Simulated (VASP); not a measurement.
Computed with LDA (Ceperley-Alder, Perdew-Zunger), VASP's LDA PAW potentials (set 64) (plane waves; VASP).

VASP input:

File KPOINTS:
```
K-points
0
gamma
  4 4 4
0.5 0.5 0.5
```

**INCAR**
```
SYSTEM = SiNi
PREC = Accurate; ENCUT = 210; LREAL = .FALSE.
LASPH = .TRUE.
EDIFF = 1E-6; NELM = 100; ALGO = Normal
LMAXMIX = 4
ISMEAR = 1; SIGMA = 0.136
ISIF = 2
LWAVE = .FALSE.; LCHARG = .FALSE.
```

File POSCAR:
```
SiNi
1
    5.2191770000     0.0000000000     0.0000000000
    0.0000000000     3.3714520000     0.0000000000
    0.0000000000     0.0000000000     5.6538840000
Si Ni
4 4
Direct
  0.8210900000   0.7500000000   0.5823200000
  0.1789100000   0.2500000000   0.4176800000
  0.6789100000   0.2500000000   0.0823200000
  0.3210900000   0.7500000000   0.9176800000
  0.5079500000   0.2500000000   0.6885200000
  0.4920500000   0.7500000000   0.3114800000
  0.9920500000   0.7500000000   0.1885200000
  0.0079500000   0.2500000000   0.8114800000
```

POTCAR, in this order: Si Ni (LDA.64 set). Program: vasp_std.

The run wrote:

**OSZICAR**
```
       N       E                     dE             d eps       ncg     rms          rms(c)
DAV:   1     0.185353789683E+03    0.18535E+03   -0.14058E+04   528   0.884E+02
DAV:   2    -0.474512230803E+02   -0.23281E+03   -0.22645E+03   538   0.247E+02
DAV:   3    -0.613915159212E+02   -0.13940E+02   -0.13757E+02   630   0.682E+01
DAV:   4    -0.616990470369E+02   -0.30753E+00   -0.30668E+00   624   0.103E+01
DAV:   5    -0.617061642499E+02   -0.71172E-02   -0.71146E-02   632   0.145E+00    0.298E+01
DAV:   6    -0.705042128168E+02   -0.87980E+01   -0.23007E+02   588   0.150E+02    0.297E+01
DAV:   7    -0.535585096657E+02    0.16946E+02   -0.61110E+01   609   0.894E+01    0.809E+00
DAV:   8    -0.538553310847E+02   -0.29682E+00   -0.77499E+00   614   0.152E+01    0.379E+00
DAV:   9    -0.537441319860E+02    0.11120E+00   -0.61104E-01   645   0.785E+00    0.789E-01
DAV:  10    -0.537373675116E+02    0.67645E-02   -0.27647E-02   607   0.127E+00    0.355E-01
DAV:  11    -0.537368703244E+02    0.49719E-03   -0.36477E-03   638   0.571E-01    0.146E-01
DAV:  12    -0.537367968652E+02    0.73459E-04   -0.19394E-04   591   0.908E-02    0.589E-02
DAV:  13    -0.537367854222E+02    0.11443E-04   -0.49400E-05   623   0.345E-02    0.207E-02
DAV:  14    -0.537367848026E+02    0.61960E-06   -0.33533E-06   495   0.148E-02
   1 F= -.53736785E+02 E0= -.53737012E+02  d E =0.681979E-03
```

### OUTCAR
```
------------------------ aborting loop because EDIFF is reached ----------------------------------------
  FORCE on cell =-STRESS in cart. coord.  units (eV):
  Direction    XX          YY          ZZ          XY          YZ          ZX
  --------------------------------------------------------------------------------------
  Total      -29.5457566    -28.1951560    -29.4906554      0.0000000      0.0000000      0.0000000
  in kB     -475.8168278   -454.0662095   -474.9294560      0.0000000      0.0000000      0.0000000
  external PRESSURE =    -468.2708311 kB  Pullay stress =       0.0000000 kB
  volume of cell :       99.49
      direct lattice vectors                 reciprocal lattice vectors
     5.219177000  0.000000000  0.000000000     0.191601090  0.000000000  0.000000000
     0.000000000  3.371452000  0.000000000     0.000000000  0.296608108  0.000000000
     0.000000000  0.000000000  5.653884000     0.000000000  0.000000000  0.176869564
 POSITION                                       TOTAL-FORCE (eV/Angst)
 -----------------------------------------------------------------------------------
      4.28541      2.52859      3.29237        -0.267962      0.000000      0.051634
      0.93376      0.84286      2.36151         0.267962      0.000000     -0.051634
      3.54335      0.84286      0.46543         0.267962      0.000000      0.051634
      1.67583      2.52859      5.18846        -0.267962      0.000000     -0.051634
      2.65108      0.84286      3.89281        -0.104809     -0.000000      0.111482
      2.56810      2.52859      1.76107         0.104809      0.000000     -0.111482
      5.17768      2.52859      1.06587         0.104809      0.000000      0.111482
      0.04149      0.84286      4.58801        -0.104809     -0.000000     -0.111482
 -----------------------------------------------------------------------------------
    total drift:                                0.000000     -0.000000      0.000000
  FREE ENERGIE OF THE ION-ELECTRON SYSTEM (eV)
  ---------------------------------------------------
  free  energy   TOTEN  =       -53.7367848026 eV

  energy  without entropy=      -53.7374667814  energy(sigma->0) =      -53.73701213
```
(Selected blocks of OUTCAR.)

At this cut-off the stress carries a Pulay error, which pulls relaxed volumes low.

The structure is the orthorhombic (Pnma) SiNi entry of a computed database, with its cell scaled. The cell was not relaxed at this level. The k-mesh is coarse (spacing up to 0.47 per Å, 2π included), so the numbers may not be converged in it. The run is one of a series of settings (ENCUT = 210, GGA removed, ISMEAR = 1, SIGMA = 0.136, KPOINTS 4×4×4 Γ-centred mesh shifted by (0.5, 0.5, 0.5), POTCAR Si Ni (LDA.64 set) against the base run), some of them coarse on purpose. The run is not spin-polarised, so no magnetic state was tried.
